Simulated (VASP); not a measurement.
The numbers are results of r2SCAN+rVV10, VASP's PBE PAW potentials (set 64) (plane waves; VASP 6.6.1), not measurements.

The input files of a VASP run:

File POSCAR:
```
MoS2 monolayer
1.0
  3.0469002155   0.0000000000   0.0000000000
 -1.5234501078   2.6386927367   0.0000000000
  0.0000000000   0.0000000000  19.0063752209
Mo S
1 2
Cart
  1.5234516312   0.8795633660   9.5031876105
 -0.0000015235   1.7591293707  11.0591313712
 -0.0000015235   1.7591293707   7.9472438497
```

### KPOINTS
```
Automatic
0
G
 12 12 1
```

INCAR:
```
ALGO=Normal
BPARAM=11.95
CPARAM=0.0093
EDIFF=1E-6
EDIFFG=-0.02
ENCUT=400
IBRION=2
ISIF=2
ISMEAR=0
LASPH=.TRUE.
LCHARG=.FALSE.
LMAXMIX=4
LMIXTAU=.TRUE.
LREAL=.FALSE.
LUSE_VDW=.TRUE.
LWAVE=.FALSE.
METAGGA=R2SCAN
NELM=100
NSW=30
PREC=Accurate
SIGMA=0.05
SYSTEM=MoS2 monolayer
```

POTCAR, in this order: Mo_sv S (PBE.64 set). Program: vasp_std.

Output

OSZICAR:
```
...
DAV:  13    -0.444341906009E+02    0.61790E+00   -0.52919E-02   646   0.208E+00    0.183E-01
DAV:  14    -0.444600818034E+02   -0.25891E-01   -0.10733E-03   823   0.251E-01    0.191E-01
DAV:  15    -0.444788223714E+02   -0.18741E-01   -0.10443E-04   685   0.831E-02    0.172E-01
DAV:  16    -0.441886600324E+02    0.29016E+00   -0.32231E-02   646   0.168E+00    0.971E-02
DAV:  17    -0.441528614397E+02    0.35799E-01   -0.76535E-02   724   0.238E+00    0.214E-01
DAV:  18    -0.441522289351E+02    0.63250E-03   -0.87315E-04   831   0.206E-01    0.198E-01
DAV:  19    -0.441504141491E+02    0.18148E-02   -0.93638E-05   790   0.821E-02    0.214E-01
DAV:  20    -0.441450383050E+02    0.53758E-02   -0.39954E-02   766   0.160E+00    0.288E-01
DAV:  21    -0.441450026768E+02    0.35628E-04   -0.39367E-04   802   0.150E-01    0.282E-01
DAV:  22    -0.441444507462E+02    0.55193E-03   -0.18488E-04   796   0.126E-01    0.288E-01
DAV:  23    -0.441475124031E+02   -0.30617E-02   -0.18312E-03   726   0.408E-01    0.289E-01
DAV:  24    -0.441429214895E+02    0.45909E-02   -0.90385E-04   646   0.296E-01    0.339E-01
DAV:  25    -0.441377285256E+02    0.51930E-02   -0.10992E-02   662   0.924E-01    0.575E-01
DAV:  26    -0.441356219103E+02    0.21066E-02   -0.40995E-03   789   0.538E-01    0.583E-01
DAV:  27    -0.441364438219E+02   -0.82191E-03   -0.25408E-03   649   0.380E-01    0.584E-01
DAV:  28    -0.441362704046E+02    0.17342E-03   -0.48763E-05   817   0.504E-02    0.600E-01
DAV:  29    -0.441362867107E+02   -0.16306E-04   -0.72110E-07   564   0.638E-03    0.597E-01
DAV:  30    -0.441360751300E+02    0.21158E-03   -0.69735E-06   804   0.216E-02    0.617E-01
DAV:  31    -0.441395679985E+02   -0.34929E-02   -0.62372E-03   662   0.624E-01    0.455E-01
DAV:  32    -0.441404241215E+02   -0.85612E-03   -0.97714E-04   709   0.299E-01    0.408E-01
DAV:  33    -0.441404535180E+02   -0.29397E-04   -0.60885E-05   705   0.731E-02    0.387E-01
DAV:  34    -0.441399032791E+02    0.55024E-03   -0.74827E-04   646   0.267E-01    0.329E-01
DAV:  35    -0.441397636852E+02    0.13959E-03   -0.70730E-05   814   0.795E-02    0.333E-01
DAV:  36    -0.441404901724E+02   -0.72649E-03   -0.34262E-04   646   0.190E-01    0.326E-01
DAV:  37    -0.441405332895E+02   -0.43117E-04   -0.38904E-05   813   0.594E-02    0.332E-01
DAV:  38    -0.441405633931E+02   -0.30104E-04   -0.34945E-05   694   0.558E-02    0.313E-01
DAV:  39    -0.441377130126E+02    0.28504E-02   -0.49046E-03   702   0.631E-01    0.282E-01
DAV:  40    -0.441391977829E+02   -0.14848E-02   -0.25457E-03   646   0.394E-01    0.264E-01
DAV:  41    -0.441375940589E+02    0.16037E-02   -0.11375E-03   797   0.258E-01    0.238E-01
DAV:  42    -0.441374587114E+02    0.13535E-03   -0.11376E-04   866   0.695E-02    0.209E-01
DAV:  43    -0.441393473417E+02   -0.18886E-02   -0.12505E-03   646   0.238E-01    0.151E-01
DAV:  44    -0.441394038993E+02   -0.56558E-04   -0.20736E-04   776   0.103E-01    0.125E-01
DAV:  45    -0.441361980340E+02    0.32059E-02   -0.20814E-03   784   0.340E-01    0.708E-02
DAV:  46    -0.441394009438E+02   -0.32029E-02   -0.15441E-03   646   0.289E-01    0.413E-02
DAV:  47    -0.441383499991E+02    0.10509E-02   -0.48619E-04   646   0.174E-01    0.253E-02
DAV:  48    -0.441393936027E+02   -0.10436E-02   -0.33539E-04   646   0.139E-01    0.270E-02
DAV:  49    -0.441395251891E+02   -0.13159E-03   -0.56455E-05   822   0.581E-02    0.183E-02
DAV:  50    -0.441393968008E+02    0.12839E-03   -0.53322E-05   646   0.529E-02    0.661E-03
DAV:  51    -0.441394741928E+02   -0.77392E-04   -0.42746E-04   646   0.153E-01    0.552E-03
DAV:  52    -0.441392911785E+02    0.18301E-03   -0.49725E-05   817   0.656E-02    0.523E-03
DAV:  53    -0.441393830425E+02   -0.91864E-04   -0.19497E-05   646   0.461E-02    0.479E-03
DAV:  54    -0.441394639179E+02   -0.80875E-04   -0.79393E-05   646   0.897E-02    0.629E-03
DAV:  55    -0.441395126697E+02   -0.48752E-04   -0.19676E-05   696   0.418E-02    0.448E-03
DAV:  56    -0.441395577856E+02   -0.45116E-04   -0.24839E-05   749   0.431E-02    0.371E-03
DAV:  57    -0.441395474179E+02    0.10368E-04   -0.64459E-06   745   0.193E-02    0.412E-03
DAV:  58    -0.441395318999E+02    0.15518E-04   -0.20802E-05   646   0.405E-02    0.158E-03
DAV:  59    -0.441395553552E+02   -0.23455E-04   -0.12895E-05   646   0.336E-02    0.733E-04
DAV:  60    -0.441395457052E+02    0.96500E-05   -0.28759E-06   684   0.145E-02    0.171E-03
DAV:  61    -0.441395514160E+02   -0.57107E-05   -0.10932E-05   649   0.265E-02    0.540E-04
DAV:  62    -0.441395493248E+02    0.20912E-05   -0.86409E-07   658   0.914E-03    0.774E-04
DAV:  63    -0.441395456361E+02    0.36887E-05   -0.87916E-07   487   0.103E-02    0.685E-04
DAV:  64    -0.441395526140E+02   -0.69779E-05   -0.14560E-06   490   0.122E-02    0.486E-04
DAV:  65    -0.441395562694E+02   -0.36554E-05   -0.41155E-07   577   0.711E-03    0.322E-04
DAV:  66    -0.441395573811E+02   -0.11116E-05   -0.46682E-07   487   0.699E-03    0.249E-04
DAV:  67    -0.441395574065E+02   -0.25373E-07   -0.62384E-08   385   0.281E-03
   1 F= -.44139557E+02 E0= -.44139557E+02  d E =-.441396E+02
       N       E                     dE             d eps       ncg     rms          rms(c)
DAV:   1    -0.441725357506E+02   -0.32978E-01   -0.49194E+00   646   0.114E+01    0.208E+00
DAV:   2    -0.441905503155E+02   -0.18015E-01   -0.20412E-01   779   0.285E+00    0.123E+00
DAV:   3    -0.441711504347E+02    0.19400E-01   -0.20260E-02   662   0.117E+00    0.498E-01
DAV:   4    -0.441780122178E+02   -0.68618E-02   -0.98705E-03   743   0.795E-01    0.182E-01
DAV:   5    -0.441761666540E+02    0.18456E-02   -0.41703E-03   648   0.564E-01    0.630E-02
DAV:   6    -0.441785722691E+02   -0.24056E-02   -0.80424E-04   646   0.255E-01    0.449E-02
DAV:   7    -0.441791374377E+02   -0.56517E-03   -0.45657E-04   646   0.179E-01    0.190E-02
DAV:   8    -0.441794599148E+02   -0.32248E-03   -0.91241E-05   646   0.923E-02    0.778E-03
DAV:   9    -0.441795039090E+02   -0.43994E-04   -0.66104E-06   803   0.216E-02    0.618E-03
DAV:  10    -0.441797400067E+02   -0.23610E-03   -0.22729E-05   667   0.354E-02    0.306E-03
DAV:  11    -0.441798859995E+02   -0.14599E-03   -0.12443E-05   814   0.262E-02    0.205E-03
DAV:  12    -0.441800857805E+02   -0.19978E-03   -0.62638E-05   772   0.580E-02    0.974E-04
DAV:  13    -0.441801416011E+02   -0.55821E-04   -0.82690E-06   857   0.227E-02    0.136E-03
DAV:  14    -0.441801551549E+02   -0.13554E-04   -0.39933E-06   662   0.164E-02    0.615E-04
DAV:  15    -0.441801697209E+02   -0.14566E-04   -0.54759E-06   737   0.214E-02    0.653E-04
DAV:  16    -0.441801671990E+02    0.25220E-05   -0.58057E-07   489   0.877E-03    0.507E-04
DAV:  17    -0.441801693527E+02   -0.21537E-05   -0.51429E-07   487   0.747E-03    0.153E-04
DAV:  18    -0.441801686946E+02    0.65812E-06   -0.21713E-07   447   0.479E-03
   2 F= -.44180169E+02 E0= -.44180169E+02  d E =-.406113E-01
       N       E                     dE             d eps       ncg     rms          rms(c)
DAV:   1    -0.441801972590E+02   -0.27906E-04   -0.94426E-03   646   0.496E-01    0.992E-02
DAV:   2    -0.441800411590E+02    0.15610E-03   -0.44600E-04   700   0.136E-01    0.501E-02
DAV:   3    -0.441802121542E+02   -0.17100E-03   -0.15077E-04   655   0.974E-02    0.246E-02
DAV:   4    -0.441801160423E+02    0.96112E-04   -0.10021E-04   715   0.871E-02    0.652E-03
DAV:   5    -0.441801760442E+02   -0.60002E-04   -0.21603E-05   646   0.504E-02    0.204E-03
DAV:   6    -0.441802055804E+02   -0.29536E-04   -0.67953E-06   646   0.289E-02    0.137E-03
DAV:   7    -0.441802400121E+02   -0.34432E-04   -0.10057E-05   646   0.292E-02    0.630E-04
DAV:   8    -0.441802473990E+02   -0.73869E-05   -0.15195E-06   509   0.136E-02    0.418E-04
DAV:   9    -0.441802495369E+02   -0.21379E-05   -0.17703E-07   557   0.507E-03    0.293E-04
DAV:  10    -0.441802519622E+02   -0.24252E-05   -0.29894E-07   479   0.610E-03    0.153E-04
DAV:  11    -0.441802530596E+02   -0.10975E-05   -0.43244E-07   487   0.675E-03    0.117E-04
DAV:  12    -0.441802535555E+02   -0.49584E-06   -0.19567E-07   452   0.482E-03
   3 F= -.44180254E+02 E0= -.44180254E+02  d E =-.406961E-01
```

File OUTCAR:
```
------------------------ aborting loop because EDIFF is reached ----------------------------------------
  FORCE on cell =-STRESS in cart. coord.  units (eV):
  Direction    XX          YY          ZZ          XY          YZ          ZX
  --------------------------------------------------------------------------------------
  Total        4.1452852      4.1452844     -0.1064849     -0.0000000      0.0000000      0.0000000
  in kB       43.4628945     43.4628862     -1.1164839     -0.0000000      0.0000000      0.0000000
  external PRESSURE =      28.6030989 kB  Pullay stress =       0.0000000 kB
  volume of cell :      152.81
      direct lattice vectors                 reciprocal lattice vectors
     3.046900216  0.000000000  0.000000000     0.328202412  0.189487769  0.000000000
    -1.523450108  2.638692737  0.000000000     0.000000000  0.378975538  0.000000000
     0.000000000  0.000000000 19.006375221     0.000000000  0.000000000  0.052613925
 POSITION                                       TOTAL-FORCE (eV/Angst)
 -----------------------------------------------------------------------------------
      1.52345      0.87956      9.50319        -0.000000      0.000000      0.000000
     -0.00000      1.75913     11.10288         0.000000     -0.000000      0.000142
     -0.00000      1.75913      7.90349         0.000000     -0.000000     -0.000142
 -----------------------------------------------------------------------------------
    total drift:                               -0.001251      0.000725      0.000000
  FREE ENERGIE OF THE ION-ELECTRON SYSTEM (eV)
  ---------------------------------------------------
  free  energy   TOTEN  =       -44.1802535555 eV

  energy  without entropy=      -44.1802535555  energy(sigma->0) =      -44.18025356

 reached required accuracy - stopping structural energy minimisation
```
(Selected blocks of OUTCAR.)

File CONTCAR:
```
MoS2 monolayer
   1.00000000000000
     3.0469002155000000    0.0000000000000000    0.0000000000000000
    -1.5234501078000000    2.6386927366999999    0.0000000000000000
     0.0000000000000000    0.0000000000000000   19.0063752209000008
  Mo              S
     1     2
Direct
     0.6666669999999968    0.3333330000000032    0.5000000000000000
     0.3333330000000032    0.6666669999999968    0.5841661479827608
     0.3333330000000032    0.6666669999999968    0.4158338520172392
```

The cell holds a wide vacuum, so values per volume refer to the whole cell.

The cell is a sheet with vacuum, built from a generated structure and compressed by 4% along both in-plane directions. The lattice was held fixed and only the atoms relaxed, so the large in-plane stress remains.
